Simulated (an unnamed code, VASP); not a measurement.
**Cross-check of Hf2Sc (Hf-Sc-Hf stack, (111) layers) between VASP and the unnamed code**

Wanted: the spread between two codes on one cell, functional and k mesh. The cell is taken from a series of runs on this material, whose earlier steps may have relaxed, scaled, displaced or heated it; both programs get it as it stands.

Main program and level: unnamed code; plane waves, with VASP 6.6.1 beside it; PBE.

## Step 1: Set-up

The cell holds 3 atoms: 2 Hf and 1 Sc. Cell: a = 3.088 Å, b = 3.088 Å, c = 34.524 Å, α = 90.0°, β = 90.0°, γ = 120.0°. It derives from Hf2Sc. Vacuum lies along c.

Structure file:

```cif
data_structure
_symmetry_space_group_name_H-M 'P 1'
_symmetry_Int_Tables_number 1
_cell_length_a 3.0878
_cell_length_b 3.0878
_cell_length_c 34.5237
_cell_angle_alpha 90.000
_cell_angle_beta 90.000
_cell_angle_gamma 120.000
_cell_volume 285.06
loop_
_atom_site_label
_atom_site_type_symbol
_atom_site_fract_x
_atom_site_fract_y
_atom_site_fract_z
_atom_site_occupancy
Hf1 Hf 0.00000 0.00000 0.16106 1
Hf2 Hf 0.66667 0.33333 0.31287 1
Sc3 Sc 0.33333 0.66667 0.23697 1
```

## Step 2: VASP: zone-centre phonons, PBE

Second derivatives magnify differences that forces hide, and they need a tight electronic threshold.

Lines of VASP's logs that name or quote its potential files are left out.

INCAR reads:

```
SYSTEM = Hf2Sc
PREC = Accurate
ENCUT = 500
EDIFF = 1E-08
NELM = 120
ISMEAR = 1
SIGMA = 0.2
LREAL = .FALSE.
ALGO = Normal
GGA = PE
NBANDS = 21
LASPH = .TRUE.
LORBIT = 11
LWAVE = .FALSE.
LCHARG = .FALSE.
ISIF = 2
IBRION = 8
GGA_COMPAT = .FALSE.
NELMDL = -8
```

POSCAR reads:

```
Hf2Sc
1.0
    3.0877620723      0.0000000000      0.0000000000
   -1.5438810361      2.6740803954      0.0000000000
    0.0000000000      0.0000000000     34.5236769039
Hf Sc
2 1
Direct
    1.0000000000      0.0000000000      0.1610566476
    0.6666666666      0.3333333334      0.3128743315
    0.3333333333      0.6666666667      0.2369654896
```

KPOINTS reads:

```
Automatic mesh
0
Gamma
9 9 1
0 0 0
```

PAW data sets: Hf_pv and Sc_sv (PBE family, release 64).

Command:

```console
$ mpirun -np 1 vasp_std
```

Numbers of over 12 decimals in the logs are rounded to 6 here.

Output:

```text
[banner, memory and clock lines left out]
running    1 mpi-ranks, on    1 nodes
 distrk:  each k-point on    1 cores,    1 groups
 distr:  one band on    1 cores,    1 groups

 POSCAR found type information on POSCAR HfSc
 POSCAR found :  2 types and       3 ions
 LDA part: xc-table for (Slater+PW92), standard interpolation
 POSCAR, INCAR and KPOINTS ok, starting setup
 FFT: planning ... GRIDC
 FFT: planning ... GRID_SOFT
 FFT: planning ... GRID
 WAVECAR not read
 entering main loop
       N       E                     dE             d eps       ncg     rms          rms(c)
DAV:   1     0.199572239253E+03    0.19957E+03   -0.15788E+04   752   0.108E+03
DAV:   2    -0.107676009940E+02   -0.21034E+03   -0.20321E+03   578   0.345E+02
DAV:   3    -0.252945349119E+02   -0.14527E+02   -0.13440E+02   758   0.836E+01
DAV:   4    -0.262619968982E+02   -0.96746E+00   -0.85256E+00   699   0.161E+01
DAV:   5    -0.263419042464E+02   -0.79907E-01   -0.77550E-01   830   0.377E+00
DAV:   6    -0.263440577634E+02   -0.21535E-02   -0.21484E-02   719   0.527E-01
DAV:   7    -0.263442550683E+02   -0.19730E-03   -0.19707E-03   814   0.141E-01
DAV:   8    -0.263442618622E+02   -0.67939E-05   -0.67885E-05   748   0.197E-02    0.520E+01
DAV:   9    -0.252263653662E+02    0.11179E+01   -0.11790E+01   675   0.147E+01    0.376E+01
DAV:  10    -0.359200401184E+02   -0.10694E+02   -0.49058E+01   792   0.373E+01    0.283E+01
DAV:  11    -0.282310429858E+02    0.76890E+01   -0.20326E+02   816   0.884E+01    0.212E+01
DAV:  12    -0.257413600250E+02    0.24897E+01   -0.77781E+00   733   0.160E+01    0.875E+00
DAV:  13    -0.244721140658E+02    0.12692E+01   -0.17799E+00   784   0.877E+00    0.554E+00
DAV:  14    -0.241721812186E+02    0.29993E+00   -0.29719E-01   735   0.442E+00    0.407E+00
[...]
DAV:  34    -0.238606173551E+02   -0.87296E-07   -0.21976E-09   375   0.569E-04    0.268E-04
DAV:  35    -0.238606175446E+02   -0.18952E-06   -0.36306E-09   379   0.226E-04    0.218E-04
DAV:  36    -0.238606176079E+02   -0.63277E-07   -0.31846E-09   360   0.758E-04    0.121E-04
DAV:  37    -0.238606176937E+02   -0.85861E-07   -0.16466E-09   386   0.175E-04    0.983E-05
DAV:  38    -0.238606177040E+02   -0.10277E-07   -0.13940E-10   337   0.193E-04    0.642E-05
DAV:  39    -0.238606177180E+02   -0.14008E-07    0.18807E-11   357   0.126E-04    0.234E-05
DAV:  40    -0.238606177312E+02   -0.13199E-07   -0.40419E-11   342   0.905E-05    0.250E-05
DAV:  41    -0.238606177338E+02   -0.25589E-08    0.11514E-10   342   0.873E-05
   1 F= -.23860618E+02 E0= -.23852978E+02  d E =-.229194E-01
 Linear response reoptimize wavefunctions to high precision
DAV:   1    -0.238606177354E+02   -0.16089E-08    0.16280E-10   347   0.335E-05
DAV:   2    -0.238606177353E+02    0.47294E-10    0.18181E-10   332   0.290E-05
 Linear response DOF=           4
 Linear response progress:
  Degree of freedom:   1/  4
       N       E                     dE             d eps       ncg     rms          rms(c)
RMM:   1    -0.190536645019E+00   -0.19054E+00    0.52501E+00  1872   0.110E+01
RMM:   2    -0.199312237970E+00   -0.87756E-02   -0.28339E-02  3052   0.108E+00    0.442E-01
RMM:   3    -0.199015090332E+00    0.29715E-03   -0.54793E-03  3587   0.280E-01    0.675E-02
RMM:   4    -0.198678393956E+00    0.33670E-03   -0.11235E-03  4044   0.118E-01    0.105E-01
RMM:   5    -0.198640245600E+00    0.38148E-04   -0.38482E-04  3945   0.584E-02    0.221E-01
RMM:   6    -0.198488895711E+00    0.15135E-03   -0.16191E-04  3908   0.388E-02    0.101E-01
RMM:   7    -0.198181057419E+00    0.30784E-03   -0.72476E-05  3986   0.355E-02    0.441E-02
RMM:   8    -0.198147445819E+00    0.33612E-04   -0.50568E-05  4015   0.223E-02    0.278E-02
RMM:   9    -0.198145861099E+00    0.15847E-05   -0.41048E-05  3955   0.119E-02    0.195E-02
RMM:  10    -0.198145974728E+00   -0.11363E-06   -0.43545E-05  4088   0.695E-03    0.285E-02
RMM:  11    -0.198151883340E+00   -0.59086E-05   -0.48221E-05  3999   0.535E-03    0.128E-02
RMM:  12    -0.198151942305E+00   -0.58965E-07   -0.30627E-05  3991   0.402E-03    0.398E-03
RMM:  13    -0.198152027162E+00   -0.84857E-07   -0.26039E-05  4104   0.249E-03    0.414E-03
RMM:  14    -0.198151337736E+00    0.68943E-06   -0.17769E-05  4145   0.196E-03    0.249E-03
[...]
RMM:  24    -0.198152047460E+00    0.22723E-09   -0.11759E-06  3863   0.125E-04    0.174E-05
RMM:  25    -0.198152054421E+00   -0.69619E-08   -0.86499E-07  3989   0.106E-04    0.102E-05
RMM:  26    -0.198152053125E+00    0.12962E-08   -0.69697E-07  3859   0.817E-05    0.160E-05
RMM:  27    -0.198152052871E+00    0.25435E-09   -0.49364E-07  3490   0.628E-05    0.220E-05
RMM:  28    -0.198152052497E+00    0.37394E-09   -0.41331E-07  3755   0.519E-05    0.299E-05
RMM:  29    -0.198152053222E+00   -0.72521E-09   -0.29331E-07  3790   0.429E-05    0.272E-05
RMM:  30    -0.198152053329E+00   -0.10638E-09   -0.24656E-07  3163   0.350E-05    0.296E-05
RMM:  31    -0.198152055451E+00   -0.21222E-08   -0.17087E-07  3835   0.308E-05    0.263E-05
 first order change of Fermi-energy  -0.11849E-03
 force on displaced ion       1 direction 1 :  -0.950  -0.002   0.001
 Linear response progress:
  Degree of freedom:   2/  4
       N       E                     dE             d eps       ncg     rms          rms(c)
RMM:   1    -0.290197466210E+00   -0.29020E+00    0.48232E+00   539   0.108E+01
RMM:   2    -0.303499413277E+00   -0.13302E-01   -0.31668E-02   862   0.126E+00    0.592E-01
RMM:   3    -0.305549030197E+00   -0.20496E-02   -0.47557E-03   774   0.483E-01    0.682E-01
RMM:   4    -0.308345013281E+00   -0.27960E-02   -0.21322E-03   757   0.386E-01    0.159E+00
RMM:   5    -0.307032324534E+00    0.13127E-02   -0.54316E-03  1032   0.322E-01    0.114E+00
RMM:   6    -0.303731561168E+00    0.33008E-02   -0.85487E-04   789   0.230E-01    0.133E-01
RMM:   7    -0.303810955861E+00   -0.79395E-04   -0.94563E-04  1077   0.951E-02    0.164E-01
RMM:   8    -0.303735665246E+00    0.75291E-04   -0.83149E-05   810   0.675E-02    0.173E-01
RMM:   9    -0.303642910263E+00    0.92755E-04   -0.57457E-05  1151   0.293E-02    0.761E-02
RMM:  10    -0.303641588129E+00    0.13221E-05   -0.13221E-05  1202   0.923E-03    0.737E-02
RMM:  11    -0.303634475617E+00    0.71125E-05   -0.66331E-06   989   0.917E-03    0.356E-02
RMM:  12    -0.303630854176E+00    0.36214E-05   -0.16783E-06  1144   0.446E-03    0.538E-02
RMM:  13    -0.303650275211E+00   -0.19421E-04   -0.20581E-06  1079   0.954E-03    0.123E-01
RMM:  14    -0.303635158745E+00    0.15116E-04   -0.55998E-07   943   0.598E-03    0.779E-02
[...]
RMM:  20    -0.303616206000E+00   -0.26088E-06   -0.29806E-08  1118   0.229E-04    0.119E-03
RMM:  21    -0.303616637304E+00   -0.43130E-06    0.53156E-08  1061   0.253E-04    0.471E-04
RMM:  22    -0.303616485981E+00    0.15132E-06    0.38465E-08  1129   0.189E-04    0.429E-04
RMM:  23    -0.303616730232E+00   -0.24425E-06    0.49896E-08  1097   0.174E-04    0.109E-04
RMM:  24    -0.303616681154E+00    0.49077E-07    0.15204E-08  1162   0.933E-05    0.101E-04
RMM:  25    -0.303616706296E+00   -0.25142E-07    0.27445E-08  1155   0.757E-05    0.567E-05
RMM:  26    -0.303616688198E+00    0.18099E-07    0.12656E-08  1141   0.529E-05    0.221E-05
RMM:  27    -0.303616680603E+00    0.75950E-08    0.18798E-08  1114   0.496E-05    0.210E-05
 first order change of Fermi-energy  -0.33344E+00
 force on displaced ion       1 direction 3 :  -0.000   0.000  -1.478
 Linear response progress:
  Degree of freedom:   3/  4
       N       E                     dE             d eps       ncg     rms          rms(c)
RMM:   1    -0.725535405332E+00   -0.72554E+00   -0.66843E+01  1081   0.135E+02
RMM:   2    -0.722223656350E+00    0.33117E-02   -0.17400E-01  1652   0.292E+00    0.147E-01
RMM:   3    -0.721900021233E+00    0.32364E-03   -0.15327E-02  1929   0.668E-01    0.491E-02
RMM:   4    -0.721270822798E+00    0.62920E-03   -0.16878E-03  2310   0.194E-01    0.299E-02
RMM:   5    -0.720982117165E+00    0.28871E-03   -0.21555E-04  2371   0.726E-02    0.661E-03
RMM:   6    -0.721051829245E+00   -0.69712E-04   -0.41668E-05  2230   0.233E-02    0.881E-03
RMM:   7    -0.721079895677E+00   -0.28066E-04   -0.29284E-05  2114   0.118E-02    0.305E-03
RMM:   8    -0.721167574422E+00   -0.87679E-04   -0.84191E-06  2324   0.971E-03    0.148E-03
RMM:   9    -0.721160444002E+00    0.71304E-05   -0.91811E-06  2072   0.560E-03    0.676E-04
RMM:  10    -0.721155999048E+00    0.44450E-05   -0.53189E-06  2478   0.257E-03    0.751E-04
RMM:  11    -0.721156397585E+00   -0.39854E-06   -0.88999E-06  2485   0.147E-03    0.714E-04
RMM:  12    -0.721155206931E+00    0.11907E-05   -0.16479E-06  2451   0.100E-03    0.707E-04
 first order change of Fermi-energy   0.26240E-02
 force on displaced ion       3 direction 1 :  -2.036   0.000   0.000
 Linear response progress:
  Degree of freedom:   4/  4
       N       E                     dE             d eps       ncg     rms          rms(c)
RMM:   1    -0.902814329145E+00   -0.90281E+00   -0.68168E+01   541   0.137E+02
RMM:   2    -0.903118127277E+00   -0.30380E-03   -0.20923E-01   794   0.299E+00    0.656E-01
RMM:   3    -0.995289507676E+00   -0.92171E-01   -0.14717E-02   794   0.929E-01    0.745E+00
RMM:   4    -0.902835591045E+00    0.92454E-01   -0.28982E-03   713   0.562E-01    0.137E+00
RMM:   5    -0.899858563274E+00    0.29770E-02   -0.33073E-03   997   0.243E-01    0.236E-01
RMM:   6    -0.899646565864E+00    0.21200E-03   -0.31896E-04  1099   0.813E-02    0.112E-01
RMM:   7    -0.899631683958E+00    0.14882E-04   -0.46989E-04  1019   0.403E-02    0.577E-02
RMM:   8    -0.899501088468E+00    0.13060E-03    0.46904E-05  1031   0.279E-02    0.285E-02
RMM:   9    -0.899456254595E+00    0.44834E-04   -0.72707E-05   981   0.249E-02    0.381E-02
RMM:  10    -0.899457390190E+00   -0.11356E-05   -0.19868E-05  1081   0.115E-02    0.188E-02
RMM:  11    -0.899466313489E+00   -0.89233E-05   -0.90110E-06  1106   0.469E-03    0.131E-02
RMM:  12    -0.899477710810E+00   -0.11397E-04   -0.35432E-06   920   0.356E-03    0.223E-03
RMM:  13    -0.899479998016E+00   -0.22872E-05   -0.35442E-06  1078   0.200E-03    0.166E-03
RMM:  14    -0.899480159115E+00   -0.16110E-06   -0.16993E-08  1143   0.120E-03    0.177E-03
[...]
RMM:  18    -0.899483352260E+00    0.56249E-06   -0.27818E-07  1106   0.308E-04    0.691E-05
RMM:  19    -0.899483377930E+00   -0.25670E-07   -0.81963E-08  1097   0.224E-04    0.782E-05
RMM:  20    -0.899483407177E+00   -0.29247E-07   -0.10879E-07  1068   0.177E-04    0.167E-05
RMM:  21    -0.899483386018E+00    0.21159E-07   -0.34685E-08  1173   0.131E-04    0.178E-05
RMM:  22    -0.899483416540E+00   -0.30522E-07   -0.27122E-08  1097   0.119E-04    0.181E-05
RMM:  23    -0.899483437616E+00   -0.21076E-07   -0.43721E-08  1067   0.805E-05    0.892E-06
RMM:  24    -0.899483447681E+00   -0.10065E-07   -0.35110E-08  1069   0.673E-05    0.452E-06
RMM:  25    -0.899483444511E+00    0.31705E-08   -0.11280E-08  1115   0.523E-05    0.345E-06
 first order change of Fermi-energy  -0.31357E-01
 force on displaced ion       3 direction 3 :  -0.000   0.000  -1.613
 Linear response finished
```

Hardware: 1 MPI rank of Intel Xeon 6975P-C (Granite Rapids), shared host.

Parts of OUTCAR (step 2):

```text
ion  position               nearest neighbor table
   1  0.000  0.000  0.161-   3 3.17   3 3.17   3 3.17
   2  0.667  0.333  0.313-   3 3.17   3 3.17   3 3.17
   3  0.333  0.667  0.237-   2 3.17   2 3.17   2 3.17   1 3.17   1 3.17   1 3.17

  LATTYP: Found a hexagonal cell.
 ALAT       =     3.0877620723
 C/A-ratio  =    11.1808086554

 Subroutine GETGRP returns: Found 12 space group operations
 (whereof  6 operations were pure point group operations)

The static configuration has the point symmetry C_3v.
 The point group associated with its full space group is D_3d.

 Found     12 irreducible k-points:

   k-points           NKPTS =     12   k-points in BZ     NKDIM =     12   number of bands    NBANDS=     21

   dimension x,y,z NGX =    24 NGY =   24 NGZ =  252
   dimension x,y,z NGXF=    48 NGYF=   48 NGZF=  504

   ENCUT  =  500.0 eV  36.75 Ry    6.06 a.u.   5.63  5.63 62.94*2*pi/ulx,y,z

   NELECT =      31.0000    total number of electrons

 k-points in reciprocal lattice and weights: Automatic mesh
   0.00000000  0.00000000  0.00000000       0.012
   0.11111111 -0.00000000  0.00000000       0.074
   0.22222222 -0.00000000  0.00000000       0.074
   0.33333333 -0.00000000  0.00000000       0.074
   0.44444444 -0.00000000  0.00000000       0.074
   0.11111111  0.11111111  0.00000000       0.074
   0.22222222  0.11111111  0.00000000       0.148
   0.33333333  0.11111111  0.00000000       0.148
   0.44444444  0.11111111  0.00000000       0.074
   0.22222222  0.22222222  0.00000000       0.074
   0.33333333  0.22222222  0.00000000       0.148
   0.33333333  0.33333333  0.00000000       0.025

 average (electrostatic) potential at core
       1 -44.6135       2 -44.6135       3 -52.6424

  Total       -0.1503721     -0.1503721     -0.0704728     -0.0000000      0.0000000     -0.0000000
  in kB       -0.8451669     -0.8451669     -0.3960924     -0.0000000      0.0000000     -0.0000000
  external PRESSURE =      -0.6954754 kB  Pullay stress =       0.0000000 kB

  energy-cutoff  :      500.00
  volume of cell :      285.06
      direct lattice vectors                 reciprocal lattice vectors
     3.087762072  0.000000000  0.000000000     0.323859150  0.186980167  0.000000000
    -1.543881036  2.674080395  0.000000000     0.000000000  0.373960335  0.000000000
     0.000000000  0.000000000 34.523676904     0.000000000  0.000000000  0.028965629

 POSITION                                       TOTAL-FORCE (eV/Angst)
 -----------------------------------------------------------------------------------
      0.00000      0.00000      5.56027        -0.000000      0.000000      0.009384
      1.54388      0.89136     10.80157         0.000000      0.000000     -0.009384
     -0.00000      1.78272      8.18092         0.000000      0.000000      0.000000
 -----------------------------------------------------------------------------------
    total drift:                                0.000000     -0.000000     -0.000002

 Eigenvectors and eigenvalues of the dynamical matrix
 ----------------------------------------------------

   1 f  =    3.536797 THz    22.222349 2PiTHz  117.974837 cm-1    14.627009 meV
             X         Y         Z           dx          dy          dz
      0.000000  0.000000  5.560268    -0.223297   -0.087642   -0.000000
      1.543881  0.891360 10.801572    -0.223297   -0.087642    0.000000
     -0.000000  1.782720  8.180920     0.875665    0.343692    0.000000

   2 f  =    3.536797 THz    22.222349 2PiTHz  117.974837 cm-1    14.627009 meV
             X         Y         Z           dx          dy          dz
      0.000000  0.000000  5.560268     0.087642   -0.223297    0.000000
      1.543881  0.891360 10.801572     0.087642   -0.223297   -0.000000
     -0.000000  1.782720  8.180920    -0.343692    0.875665    0.000000

   3 f  =    3.133948 THz    19.691176 2PiTHz  104.537253 cm-1    12.960962 meV
             X         Y         Z           dx          dy          dz
      0.000000  0.000000  5.560268     0.000000    0.000000   -0.231409
      1.543881  0.891360 10.801572     0.000000    0.000000   -0.231409
     -0.000000  1.782720  8.180920     0.000000   -0.000000    0.944934

   4 f  =    1.730770 THz    10.874748 2PiTHz   57.732269 cm-1     7.157886 meV
             X         Y         Z           dx          dy          dz
      0.000000  0.000000  5.560268    -0.000000    0.000000    0.707107
      1.543881  0.891360 10.801572     0.000000   -0.000000   -0.707107
     -0.000000  1.782720  8.180920    -0.000000    0.000000    0.000000

   5 f  =    1.078252 THz     6.774854 2PiTHz   35.966601 cm-1     4.459288 meV
             X         Y         Z           dx          dy          dz
      0.000000  0.000000  5.560268    -0.658223   -0.258346   -0.000000
      1.543881  0.891360 10.801572     0.658223    0.258346    0.000000
     -0.000000  1.782720  8.180920     0.000000   -0.000000    0.000000

   6 f  =    1.078252 THz     6.774854 2PiTHz   35.966601 cm-1     4.459288 meV
             X         Y         Z           dx          dy          dz
      0.000000  0.000000  5.560268    -0.258346    0.658223   -0.000000
      1.543881  0.891360 10.801572     0.258346   -0.658223    0.000000
     -0.000000  1.782720  8.180920     0.000000    0.000000    0.000000

   7 f/i=    0.018049 THz     0.113406 2PiTHz    0.602055 cm-1     0.074645 meV
             X         Y         Z           dx          dy          dz
      0.000000  0.000000  5.560268    -0.256379    0.613781   -0.000000
      1.543881  0.891360 10.801572    -0.256379    0.613781   -0.000000
     -0.000000  1.782720  8.180920    -0.130755    0.313032   -0.000000

   8 f/i=    0.018049 THz     0.113406 2PiTHz    0.602055 cm-1     0.074645 meV
             X         Y         Z           dx          dy          dz
      0.000000  0.000000  5.560268    -0.613781   -0.256379    0.000000
      1.543881  0.891360 10.801572    -0.613781   -0.256379    0.000000
     -0.000000  1.782720  8.180920    -0.313032   -0.130755    0.000000

   9 f/i=    0.023832 THz     0.149740 2PiTHz    0.794944 cm-1     0.098560 meV
             X         Y         Z           dx          dy          dz
      0.000000  0.000000  5.560268     0.000000   -0.000000   -0.668169
      1.543881  0.891360 10.801572     0.000000   -0.000000   -0.668169
     -0.000000  1.782720  8.180920     0.000000   -0.000000   -0.327262

 ELASTIC MODULI CONTR FROM IONIC RELAXATION (kBar)
 Direction    XX          YY          ZZ          XY          YZ          ZX
 --------------------------------------------------------------------------------
 XX         -70.3723    -23.3772    -89.7786     -0.0000     39.6406      0.0000
 YY         -23.3772    -70.3723    -89.7786     -0.0000    -39.6406     -0.0000
 ZZ         -89.7786    -89.7786   -171.9519     -0.0000      0.0000     -0.0000
 XY          -0.0000     -0.0000     -0.0000    -23.4975     -0.0000     27.0308
 YZ          39.6406    -39.6406      0.0000     -0.0000    -66.8740     -0.0000
 ZX           0.0000     -0.0000     -0.0000     27.0308     -0.0000    -31.0954
 --------------------------------------------------------------------------------
```

Harder data sets than Hf_pv exist (the GW ones), and pressures, volumes and forces can shift noticeably with them.

(Continued in part 2 of 2.)

[Lines on the potential files, build, host, timing and source positions are cut from VASP's logs without a mark.]

[Logs are printed without paths, hosts, clocks, repeated set-up lines and the standing remarks that a program may print on its own settings, such as how far it seeks lower states.]

[Hosts, paths, dates, database ids (printed as entryN), source tags and the programs' standing remarks are cut or masked in the printed files.]

[VASP runs that did not converge can be left out without a line of their own.]
